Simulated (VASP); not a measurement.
```xyz
1
Lattice="-3.0655 3.0655 3.0732 3.0655 -3.0655 3.0732 3.0809 3.0809 -3.0732" Properties=species:S:1:pos:R:3 pbc="T T T"
Cs     0.0000     0.0000     0.0000
```

The numbers are results of PBE GGA, VASP's PBE PAW potentials (set 64) (plane waves; VASP), not measurements. Run with 480 eV cut-off, 8×8×8 Γ-centred mesh, first-order Methfessel-Paxton smearing of 0.10 eV, potentials Cs_sv.

Unless said otherwise, spin-orbit coupling is left out, though it shifts the bands of the heavy elements here.

**Question.** What does the run give for the energy per atom (σ→0), band gap (on the k-mesh) with the smallest direct gap where there is one?

**Answer.** 
The band gap (on the k-mesh) is none (metal, semimetal or under 0.01 eV) and the energy per atom (σ→0) is -844 meV/atom.

Total energies compare only between runs with the same potentials, cut-off and functional.

The compound is Cs in the bcc structure. This cell was strained or had an atom moved on purpose.
